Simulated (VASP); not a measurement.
Output of a VASP run:

OSZICAR:
```
...
DAV:   2    -0.473804451830E+02   -0.38051E-02   -0.47622E-02   892   0.107E+00    0.322E-01
DAV:   3    -0.473800824794E+02    0.36270E-03   -0.20331E-03  1172   0.219E-01    0.154E-01
DAV:   4    -0.473799731667E+02    0.10931E-03   -0.62467E-04   900   0.146E-01    0.472E-02
DAV:   5    -0.473799760414E+02   -0.28746E-05   -0.18423E-04   990   0.794E-02    0.254E-02
DAV:   6    -0.473799765296E+02   -0.48818E-06   -0.24130E-05   632   0.261E-02
   5 F= -.47379977E+02 E0= -.47379977E+02  d E =-.936213E-02
       N       E                     dE             d eps       ncg     rms          rms(c)
DAV:   1    -0.473799544825E+02    0.21559E-04   -0.25462E-02   784   0.824E-01    0.570E-02
DAV:   2    -0.473800016149E+02   -0.47132E-04   -0.59655E-04   892   0.119E-01    0.359E-02
DAV:   3    -0.473799975148E+02    0.41001E-05   -0.22532E-05   676   0.249E-02    0.172E-02
DAV:   4    -0.473799964140E+02    0.11008E-05   -0.89499E-06   476   0.180E-02
   6 F= -.47379996E+02 E0= -.47379996E+02  d E =-.938202E-02
       N       E                     dE             d eps       ncg     rms          rms(c)
DAV:   1    -0.473805763901E+02   -0.57888E-03   -0.35310E-01   760   0.307E+00    0.199E-01
DAV:   2    -0.473811137363E+02   -0.53735E-03   -0.77919E-03   862   0.442E-01    0.137E-01
DAV:   3    -0.473811402682E+02   -0.26532E-04   -0.58354E-04  1100   0.756E-02    0.810E-02
DAV:   4    -0.473811316959E+02    0.85723E-05   -0.43186E-05   688   0.391E-02
   7 F= -.47381132E+02 E0= -.47381132E+02  d E =-.113528E-02
       N       E                     dE             d eps       ncg     rms          rms(c)
DAV:   1    -0.473810463343E+02    0.93934E-04   -0.22041E-01   760   0.243E+00    0.162E-01
DAV:   2    -0.473813760587E+02   -0.32972E-03   -0.48948E-03   898   0.350E-01    0.112E-01
DAV:   3    -0.473813937605E+02   -0.17702E-04   -0.37466E-04  1116   0.622E-02    0.649E-02
DAV:   4    -0.473813928571E+02    0.90340E-06   -0.26058E-05   654   0.303E-02
   8 F= -.47381393E+02 E0= -.47381393E+02  d E =-.139644E-02
       N       E                     dE             d eps       ncg     rms          rms(c)
DAV:   1    -0.473814569493E+02   -0.63189E-04   -0.34103E-01   760   0.319E+00    0.149E-01
DAV:   2    -0.473820811346E+02   -0.62419E-03   -0.75896E-03   840   0.452E-01    0.114E-01
DAV:   3    -0.473820657209E+02    0.15414E-04   -0.33584E-04  1192   0.781E-02    0.769E-02
DAV:   4    -0.473820442934E+02    0.21428E-04   -0.21318E-04   836   0.104E-01    0.279E-02
DAV:   5    -0.473820466963E+02   -0.24029E-05   -0.56925E-05   800   0.394E-02
   9 F= -.47382047E+02 E0= -.47382047E+02  d E =-.653839E-03
       N       E                     dE             d eps       ncg     rms          rms(c)
DAV:   1    -0.473779140893E+02    0.41302E-02   -0.30654E+00   760   0.957E+00    0.456E-01
DAV:   2    -0.473835318660E+02   -0.56178E-02   -0.68361E-02   840   0.136E+00    0.344E-01
DAV:   3    -0.473833646016E+02    0.16726E-03   -0.30034E-03  1178   0.234E-01    0.233E-01
DAV:   4    -0.473831135446E+02    0.25106E-03   -0.18302E-03   978   0.305E-01    0.798E-02
DAV:   5    -0.473831073447E+02    0.61999E-05   -0.50442E-04   888   0.117E-01    0.372E-02
DAV:   6    -0.473831113807E+02   -0.40359E-05   -0.15547E-04   896   0.510E-02    0.255E-02
DAV:   7    -0.473831134600E+02   -0.20793E-05   -0.35334E-05   690   0.314E-02
  10 F= -.47383113E+02 E0= -.47383113E+02  d E =-.172060E-02
```

### OUTCAR
```
------------------------ aborting loop because EDIFF is reached ----------------------------------------
  FORCE on cell =-STRESS in cart. coord.  units (eV):
  Direction    XX          YY          ZZ          XY          YZ          ZX
  --------------------------------------------------------------------------------------
  Total       -3.2787427     -3.2787427     -0.8689381      0.0000000      0.0000000      0.0000000
  in kB      -15.1820190    -15.1820190     -4.0235652      0.0000000      0.0000000      0.0000000
  external PRESSURE =     -11.4625344 kB  Pullay stress =       0.0000000 kB
  volume of cell :      346.01
      direct lattice vectors                 reciprocal lattice vectors
     3.680609952  0.000000000  0.000000000     0.271694098  0.000000000  0.000000000
     0.000000000  3.680609952  0.000000000     0.000000000  0.271694098  0.000000000
     0.000000000  0.000000000 25.541640774     0.000000000  0.000000000  0.039151753
 POSITION                                       TOTAL-FORCE (eV/Angst)
 -----------------------------------------------------------------------------------
      0.00000      1.84030      8.89495         0.000000      0.000000      0.007341
      1.84030      0.00000     11.46427         0.000000     -0.000000     -0.001372
      0.00000      1.84030     14.07737        -0.000000     -0.000000      0.001372
      1.84030      0.00000     16.64670        -0.000000     -0.000000     -0.007341
      3.68061      1.84030     11.43099         0.000000      0.000000     -0.001594
      1.84030      0.00000      8.95366        -0.000000     -0.000000      0.022698
      0.00000      1.84030     16.58798         0.000000     -0.000000     -0.022698
      1.84030      0.00000     14.11065        -0.000000     -0.000000      0.001594
 -----------------------------------------------------------------------------------
    total drift:                                0.000000      0.000000     -0.000000
  FREE ENERGIE OF THE ION-ELECTRON SYSTEM (eV)
  ---------------------------------------------------
  free  energy   TOTEN  =       -47.3831134600 eV

  energy  without entropy=      -47.3831134599  energy(sigma->0) =      -47.38311346

 reached required accuracy - stopping structural energy minimisation
```
(Selected blocks of OUTCAR.)

### POSCAR
```
SrO(100) slab
1
    3.6806099520     0.0000000000    -0.0000000000
    0.0000000000     3.6806099520     0.0000000000
   -0.0000000000    -0.0000000000    25.5416407742
Sr O
4 4
Direct
  0.0000000000   0.5000000000   0.3471560000
  0.5000000000   0.0000000000   0.4490520000
  0.0000000000   0.5000000000   0.5509480000
  0.5000000000   0.0000000000   0.6528440000
  0.0000000000   0.5000000000   0.4490520000
  0.5000000000   0.0000000000   0.3471560000
  0.0000000000   0.5000000000   0.6528440000
  0.5000000000   0.0000000000   0.5509480000
```

Write an INCAR and KPOINTS that could have produced this output.

One answer among several that fit: the input of the run itself, PBE GGA, plane waves, VASP's PBE PAW potentials (set 64).

INCAR:
```
! general
SYSTEM =SrO(100) slab
PREC   =Normal
ENCUT  =450
LREAL  =F
LASPH  =T

! electronic loop
EDIFF  =1E-5
NELM   =100
NELMIN =4
ALGO   =Normal
LMAXMIX=4

! smearing
ISMEAR =0
SIGMA  =0.05

! functional
GGA    =PE

! ions
IBRION =2
NSW    =50
ISIF   =2
EDIFFG =-0.03

! output
LWAVE  =T
LCHARG =F

! other
LDIPOL =T
IDIPOL =3
DIPOL  =0.5 0.5 0.5
```

File KPOINTS:
```
Automatic
0
gamma
 6 6 1
```

POTCAR, in this order: Sr_sv O (PBE.64 set). Program: vasp_std.

At this cut-off the stress carries a Pulay error, which pulls relaxed volumes low.

The cell is a thin slab with vacuum, built from SrO (rock salt): (100) face.
